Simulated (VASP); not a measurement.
# CdTe in VASP: a series of runs, part 2 of 2

VASP 6.6.1. The steps go on from the part before.

### Step 3. Single point, PBEsol (mode frozen in, largest shift 0.08 Å)

INCAR

```
SYSTEM = CdTe
PREC     = Accurate       ! precision mode
ENCUT    = 520            ! plane-wave cutoff, eV
EDIFF    = 1E-6           ! SCF threshold, eV
ISMEAR   = 1              ! smearing method
SIGMA    = 0.2            ! smearing width, eV
LREAL    = .False.        ! projectors in reciprocal space
LASPH    = .True.         ! aspherical terms in the spheres
NELM     = 80             ! most SCF steps
ALGO     = Normal         ! electronic algorithm
ISIF     = 2              ! what is computed and relaxed
LWAVE    = .False.        ! write WAVECAR
LCHARG   = .False.        ! write CHGCAR
GGA      = PS             ! functional
NBANDS   = 46             ! bands
```

KPOINTS

```
Automatic mesh
0
Gamma
  10 6 6
  0 0 0
```

POSCAR

```
CdTe
1.0
   -3.6994017959      0.0000000000      0.0000000000
    0.0000000000      0.0000000000     -7.3988035918
    0.0000000000     -7.3988035918     -3.6994017959
Cd Te
4 4
Direct
    0.0000000000      0.7500000000      0.5000000000
    0.0000000000      0.2500000000      0.5000000000
    0.0000000000      0.5000000000      1.0000000000
    0.0000000000      1.0000000000      1.0000000000
    0.5216251179      0.6250000000      0.2500000000
    0.4783748821      0.1250000000      0.2500000000
    0.4783748821      0.3750000000      0.7500000000
    0.5216251179      0.8750000000      0.7500000000
```

Potentials or basis: VASP PAW PBE potentials, release 64 (Cd, Te).

Command:

```bash
> cat potpaw_PBE.64/Cd/POTCAR potpaw_PBE.64/Te/POTCAR > POTCAR
> mpirun -np 1 vasp_std > vasp.out
```

OUTCAR:

```text
SYSTEM = CdTe
   PREC = Accurate
   ENCUT = 520
   EDIFF = 1E-6
   ISMEAR = 1
   LREAL = .False.
   LASPH = .True.
   NELM = 80
   ISIF = 2
   GGA = PS

 ion  position               nearest neighbor table
   1  0.000  0.750  0.500-   5 3.16   6 3.16   7 3.16   8 3.16   5 3.25   8 3.25   6 3.25   7 3.25
                             4 3.70   2 3.70   2 3.70   3 3.70
   2  0.000  0.250  0.500-   5 3.16   6 3.16   7 3.16   8 3.16   5 3.25   8 3.25   6 3.25   7 3.25
                             3 3.70   1 3.70   1 3.70   4 3.70
   3  0.000  0.500  0.000-   5 3.16   6 3.16   7 3.16   8 3.16   5 3.25   8 3.25   6 3.25   7 3.25
                             1 3.70   4 3.70   2 3.70   4 3.70
   4  0.000  0.000  0.000-   5 3.16   6 3.16   7 3.16   8 3.16   5 3.25   8 3.25   6 3.25   7 3.25
                             2 3.70   3 3.70   1 3.70   3 3.70
   5  0.522  0.625  0.250-   1 3.16   2 3.16   3 3.16   4 3.16   1 3.25   2 3.25   3 3.25   4 3.25

   6  0.478  0.125  0.250-   1 3.16   2 3.16   3 3.16   4 3.16   1 3.25   2 3.25   3 3.25   4 3.25

   7  0.478  0.375  0.750-   1 3.16   2 3.16   3 3.16   4 3.16   1 3.25   2 3.25   3 3.25   4 3.25

   8  0.522  0.875  0.750-   1 3.16   2 3.16   3 3.16   4 3.16   1 3.25   2 3.25   3 3.25   4 3.25

  LATTYP: Found a base centered orthorhombic cell.
 ALAT       =     7.3988035918
 B/A-ratio  =     2.0000000000
 C/A-ratio  =     0.5000000000

  Lattice vectors:

 A1 = (   0.0000000000,   7.3988035918,  -3.6994017959)
 A2 = (   0.0000000000,  -7.3988035918,  -3.6994017959)
 A3 = (  -3.6994017959,   0.0000000000,   0.0000000000)

Analysis of symmetry for initial positions (statically):
=====================================================================
 Subroutine PRICEL returns:
 Original cell was already a primitive cell.

 Routine SETGRP: Setting up the symmetry group for a
 base centered orthorhombic supercell.

 Subroutine GETGRP returns: Found  8 space group operations
 (whereof  4 operations were pure point group operations)
 out of a pool of  8 trial point group operations.

The static configuration has the point symmetry C_2h.
 The point group associated with its full space group is D_2h.

Analysis of symmetry for dynamics (positions and initial velocities):
=====================================================================
 Subroutine PRICEL returns:
 Original cell was already a primitive cell.

 Routine SETGRP: Setting up the symmetry group for a
 base centered orthorhombic supercell.

 Subroutine GETGRP returns: Found  8 space group operations
 (whereof  4 operations were pure point group operations)
 out of a pool of  8 trial point group operations.

The dynamic configuration has the point symmetry C_2h.
 The point group associated with its full space group is D_2h.

 Subroutine INISYM returns: Found  8 space group operations
 (whereof  4 operations are pure point group operations),
 and found     1 'primitive' translations

----------------------------------------------------------------------------------------

                                     Primitive cell

  volume of cell :     202.5137

  direct lattice vectors                    reciprocal lattice vectors
    -3.699401796  0.000000000  0.000000000    -0.270313974  0.000000000  0.000000000
     0.000000000  0.000000000 -7.398803592     0.000000000  0.067578493 -0.135156987
     0.000000000 -7.398803592 -3.699401796     0.000000000 -0.135156987  0.000000000

  length of vectors
     3.699401796  7.398803592  8.272113892     0.270313974  0.151110105  0.135156987
[... 53 lines left out ...]
  0.300000  0.000000  0.000000      2.000000
  0.400000  0.000000  0.000000      2.000000
  0.500000  0.000000  0.000000      1.000000
[... 16 lines left out ...]
  0.400000  0.500000  0.000000      4.000000
  0.500000  0.500000  0.000000      2.000000
 [... further k-points ...]
   k-points           NKPTS =     78   k-points in BZ     NKDIM =     78   number of bands    NBANDS=     46
   number of dos      NEDOS =    301   number of ions     NIONS =      8
   total plane-waves  NPLWV = 100352
   dimension x,y,z NGX =    28 NGY =   56 NGZ =   64
   dimension x,y,z NGXF=    56 NGYF=  112 NGZF=  128
   ions per type =               4   4
   NGX,Y,Z   is equivalent  to a cutoff of  12.58, 12.58, 12.86 a.u.
   NGXF,Y,Z  is equivalent  to a cutoff of  25.17, 25.17, 25.72 a.u.
 SYSTEM =  CdTe
   PREC   = accura    normal or accurate (medium, high low for compatibility)
   ISTART =      0    job   : 0-new  1-cont  2-samecut
   ICHARG =      2    charge: 1-file 2-atom 10-const
   ISPIN  =      1    spin polarized calculation?
   LNONCOLLINEAR =      F non collinear calculations
   LSORBIT =      F    spin-orbit coupling
   LASPH  =      T    aspherical Exc in radial PAW
   ENCUT  =  520.0 eV  38.22 Ry    6.18 a.u.   6.88 13.76 15.38*2*pi/ulx,y,z
   NELM   =     80;   NELMIN=  2; NELMDL= -5     # of ELM steps
   EDIFF  = 0.1E-05   stopping-criterion for ELM
   LREAL  =      F    real-space projection
[... 7 lines left out ...]
   TEBEG  =    0.0;   TEEND  =   0.0 temperature during run
   PSTRESS=    0.0 pullay stress
   NELECT =      72.0000    total number of electrons
   NUPDOWN=      -1.0000    fix difference up-down
   EMIN   =  10.00;   EMAX   =-10.00  energy-range for DOS
   EFERMI =   0.00;   METHOD = LEGACY
   ISMEAR =     1;   SIGMA  =   0.20  broadening in eV -4-tet -1-fermi 0-gaus
   EFERMI_NEDOS =   21; number of points for ismear=-14 and -15
   IALGO  =     38    algorithm
   IMIX   =      4    mixing-type and parameters
     AMIX     =   0.40;   BMIX     =  1.00
     AMIX_MAG =   1.60;   BMIX_MAG =  1.00
  volume/ion in A,a.u.               =      25.31       170.83
  Fermi-wavevector in a.u.,A,eV,Ry     =   1.159758  2.191625 18.300371  1.345039
  Thomas-Fermi vector in A             =   2.296348
   LORBIT       =      0    0 simple, 1 ext, 2 COOP (PROOUT), +10 PAW based schemes
   GGA     = PS    functional components
   LHFCALC =     F    Hartree Fock is set to
   AEXX    =    0.0000 exact exchange contribution
   IVDW    =     0    specifies the selected vdW correction
   LEPSILON=     F    determine dielectric tensor
   LRPA    =     F    only Hartree local field effects (RPA)
 non-spin polarized calculation
 Methfessel and Paxton  Order N= 1 SIGMA  =   0.20
  energy-cutoff  :      520.00
  volume of cell :      202.51
 maximum number of plane-waves:      5503
 NGX is ok and might be reduce to    28
   NGX = 13   NGY = 27   NGZ = 31

 number of electron      72.0000035 magnetization

 Free energy of the ion-electron system (eV)
  ---------------------------------------------------
  ext. energy  EPLUGINS =         0.00000000
  ---------------------------------------------------
  free energy    TOTEN  =       -18.28640649 eV

  energy without entropy =      -18.28771507  energy(sigma->0) =      -18.28684268

 E-fermi :   5.3078     XC(G=0): -10.5536

 val. band max:        5.2988245796   @ k =   0.0000   0.0000   0.3333
 cond. band min:       5.3120663015   @ k =   0.0000  -0.3333   0.1667
 fundamental gap:      0.0132417219
 Fermi energy:         5.3078104524

 k-point     1 :       0.0000    0.0000    0.0000
  band No.  band energies     occupation
      1      -7.3372      2.00000
      2      -6.2032      2.00000
      3      -5.9797      2.00000
      4      -5.9796      2.00000
      5      -3.3119      2.00000
      6      -3.3096      2.00000
[... 1165 lines left out ...]
     45       9.2998     -0.00000
     46       9.2998     -0.00000

 [... further k-points ...]

------------------------ aborting loop because EDIFF is reached ----------------------------------------

  FORCE on cell =-STRESS in cart. coord.  units (eV):
  Direction    XX          YY          ZZ          XY          YZ          ZX
  --------------------------------------------------------------------------------------
  -------------------------------------------------------------------------------------
  Total        0.8676798      0.1241857      0.2634143      0.0000000      0.0000000     -0.0000000
  in kB        6.8646054      0.9824890      2.0839890      0.0000000      0.0000000     -0.0000000
  external PRESSURE =       3.3103611 kB  Pullay stress =       0.0000000 kB

 VOLUME and BASIS-vectors are now :
 -----------------------------------------------------------------------------
  energy-cutoff  :      520.00
  volume of cell :      202.51
      direct lattice vectors                 reciprocal lattice vectors
    -3.699401796  0.000000000  0.000000000    -0.270313974  0.000000000  0.000000000
     0.000000000  0.000000000 -7.398803592     0.000000000  0.067578493 -0.135156987
     0.000000000 -7.398803592 -3.699401796     0.000000000 -0.135156987  0.000000000

 POSITION                                       TOTAL-FORCE (eV/Angst)
 -----------------------------------------------------------------------------------
      0.00000     -3.69940     -7.39880         0.000000      0.000000     -0.000000
      0.00000     -3.69940     -3.69940         0.000000      0.000000      0.000000
      0.00000      0.00000     -3.69940         0.000000      0.000000      0.000000
      0.00000      0.00000      0.00000         0.000000      0.000000     -0.000000
     -1.92970     -1.84970     -5.54910        -0.290972     -0.015982     -0.000000
     -1.76970     -1.84970     -1.84970         0.290972     -0.015982     -0.000000
     -1.76970     -5.54910     -5.54910         0.290972      0.015982      0.000000
     -1.92970     -5.54910     -9.24850        -0.290972      0.015982      0.000000
 -----------------------------------------------------------------------------------
    total drift:                                0.000000     -0.000000     -0.000000

  FREE ENERGIE OF THE ION-ELECTRON SYSTEM (eV)
  ---------------------------------------------------
  free  energy   TOTEN  =       -18.2864064905 eV

  energy  without entropy=      -18.2877150701  energy(sigma->0) =      -18.28684268
```

Wall time 10 min (1 thread of Intel Xeon Platinum 8375C at 2.90GHz (Ice Lake), shared host); peak memory 0.7 GiB.

Results:

```
Free energy            : -18.2864 eV
Pressure               : 0.3 GPa
Largest force          : 0.291 eV/Å
Band gap on the k mesh : zero (band 36 reaches 5.83 eV, above the bottom of band 37 at 4.76 eV)
```

Forces in eV/Å, atoms in the order of the input:
```
Cd   0.000  0.000  0.000
Cd   0.000  0.000  0.000
Cd   0.000  0.000  0.000
Cd   0.000  0.000  0.000
Te  -0.291 -0.016  0.000
Te   0.291 -0.016  0.000
Te   0.291  0.016  0.000
Te  -0.291  0.016  0.000
```

Caveat: the cell differs from its parent crystal (mode frozen in, largest shift 0.08 Å); the PAW data sets were made with another functional, which shifts forces and pressure a little; spin-orbit coupling is left out, which moves the levels of the heavy elements.
